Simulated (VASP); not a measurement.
Level of theory: PBE GGA, VASP's PBE PAW potentials (set 64) (plane waves; VASP).

A VASP calculation is set up with these files.

**INCAR**
```
! general
SYSTEM=MgO(110) slab
PREC  =Normal
ENCUT =450
LREAL =Auto
LASPH =.True.

! electronic loop
EDIFF =1E-6
NELM  =100
NELMIN=4
ALGO  =Normal

! smearing
ISMEAR=0
SIGMA =0.05

! functional
GGA   =PE

! output
LWAVE =.False.
LCHARG=.False.
LORBIT=11
LVHAR =.True.

! other
LDIPOL=.True.
IDIPOL=3
DIPOL =0.5 0.5 0.5
```

### KPOINTS
```
Automatic
0
Gamma
7 5 1
```

File POSCAR:
```
MgO(110) slab
1
    3.0030462020     0.0000000000     0.0000000000
    0.0000000000     4.2469480236     0.0000000000
    0.0000000000     0.0000000000    30.1468727820
Mg O
10 10
Direct
  0.0000000000   0.0000000000   0.2798812053
  0.5000000000   0.5000000000   0.3225441275
  0.0000000000   0.0000000000   0.3760687487
  0.5000000000   0.5000000000   0.4246459547
  0.0000000000   0.0000000000   0.4752726685
  0.5000000000   0.5000000000   0.5247273315
  0.0000000000   0.0000000000   0.5753540453
  0.5000000000   0.5000000000   0.6239312513
  0.0000000000   0.0000000000   0.6774558725
  0.5000000000   0.5000000000   0.7201187947
  0.5000000000   0.0000000000   0.3245882156
  0.0000000000   0.5000000000   0.2768130197
  0.5000000000   0.0000000000   0.4249895716
  0.0000000000   0.5000000000   0.3753675962
  0.5000000000   0.0000000000   0.5249629074
  0.0000000000   0.5000000000   0.4750370926
  0.5000000000   0.0000000000   0.6246324038
  0.0000000000   0.5000000000   0.5750104284
  0.5000000000   0.0000000000   0.7231869803
  0.0000000000   0.5000000000   0.6754117844
```

POTCAR, in this order: Mg O (PBE.64 set). Program: vasp_std. Read from the step before: WAVECAR.

Output of the run:

File OSZICAR:
```
       N       E                     dE             d eps       ncg     rms          rms(c)
DAV:   1    -0.115716561818E+03   -0.11572E+03   -0.78564E-06  1428   0.237E-02    0.304E-03
DAV:   2    -0.115716561502E+03    0.31541E-06   -0.24501E-06  1058   0.840E-03    0.160E-03
DAV:   3    -0.115716561299E+03    0.20349E-06   -0.42584E-07   880   0.539E-03    0.717E-04
DAV:   4    -0.115716561196E+03    0.10283E-06   -0.37733E-07   834   0.487E-03
   1 F= -.11571656E+03 E0= -.11571656E+03  d E =-.383472E-13
```

### OUTCAR
```
------------------------ aborting loop because EDIFF is reached ----------------------------------------
  FORCE on cell =-STRESS in cart. coord.  units (eV):
  Direction    XX          YY          ZZ          XY          YZ          ZX
  --------------------------------------------------------------------------------------
  Total        5.6323485    -11.4659535     -2.1076375      0.0000000      0.0000000      0.0000000
  in kB       23.4703127    -47.7792721     -8.7826440      0.0000000      0.0000000      0.0000000
  external PRESSURE =     -11.0305344 kB  Pullay stress =       0.0000000 kB
  volume of cell :      384.49
      direct lattice vectors                 reciprocal lattice vectors
     3.003046202  0.000000000  0.000000000     0.332995210  0.000000000  0.000000000
     0.000000000  4.246948024  0.000000000     0.000000000  0.235463207  0.000000000
     0.000000000  0.000000000 30.146872782     0.000000000  0.000000000  0.033170936
 POSITION                                       TOTAL-FORCE (eV/Angst)
 -----------------------------------------------------------------------------------
      0.00000      0.00000      8.43754         0.000000      0.000000      0.010357
      1.50152      2.12347      9.72370         0.000000      0.000000      0.011640
      0.00000      0.00000     11.33730         0.000000      0.000000      0.004435
      1.50152      2.12347     12.80175         0.000000      0.000000     -0.006012
      0.00000      0.00000     14.32798         0.000000      0.000000     -0.011843
      1.50152      2.12347     15.81889         0.000000      0.000000      0.011843
      0.00000      0.00000     17.34513         0.000000      0.000000      0.006012
      1.50152      2.12347     18.80958         0.000000      0.000000     -0.004435
      0.00000      0.00000     20.42318         0.000000      0.000000     -0.011640
      1.50152      2.12347     21.70933         0.000000      0.000000     -0.010357
      1.50152      0.00000      9.78532         0.000000      0.000000     -0.001364
      0.00000      2.12347      8.34505         0.000000      0.000000      0.016470
      1.50152      0.00000     12.81211         0.000000      0.000000      0.016399
      0.00000      2.12347     11.31616         0.000000      0.000000      0.016178
      1.50152      0.00000     15.82599         0.000000      0.000000     -0.007617
      0.00000      2.12347     14.32088         0.000000      0.000000      0.007617
      1.50152      0.00000     18.83071         0.000000      0.000000     -0.016178
      0.00000      2.12347     17.33477         0.000000      0.000000     -0.016399
      1.50152      0.00000     21.80183         0.000000      0.000000     -0.016470
      0.00000      2.12347     20.36155         0.000000      0.000000      0.001364
 -----------------------------------------------------------------------------------
    total drift:                                0.000000      0.000000      0.000000
  FREE ENERGIE OF THE ION-ELECTRON SYSTEM (eV)
  ---------------------------------------------------
  free  energy   TOTEN  =      -115.7165611959 eV

  energy  without entropy=     -115.7165611959  energy(sigma->0) =     -115.71656120

 total charge

# of ion       s       p       d       tot
------------------------------------------
    1        0.154   0.156   0.062   0.373
    2        0.153   0.180   0.078   0.411
    3        0.144   0.169   0.073   0.386
    4        0.145   0.172   0.075   0.392
    5        0.145   0.171   0.074   0.389
    6        0.145   0.171   0.074   0.389
    7        0.145   0.172   0.075   0.392
    8        0.144   0.169   0.073   0.386
    9        0.153   0.180   0.078   0.411
   10        0.154   0.156   0.062   0.373
   11        1.555   3.559   0.000   5.114
   12        1.555   3.467   0.000   5.023
   13        1.552   3.550   0.000   5.102
   14        1.552   3.537   0.000   5.089
   15        1.551   3.547   0.000   5.098
   16        1.551   3.547   0.000   5.098
   17        1.552   3.537   0.000   5.089
   18        1.552   3.550   0.000   5.102
   19        1.555   3.467   0.000   5.023
   20        1.555   3.559   0.000   5.114
--------------------------------------------------
tot         17.012  37.015   0.725  54.752
```
(Selected blocks of OUTCAR.)

At this cut-off the stress carries a Pulay error, which pulls relaxed volumes low.

The cell is a thin slab with vacuum, built from MgO (rock salt): (110) face.
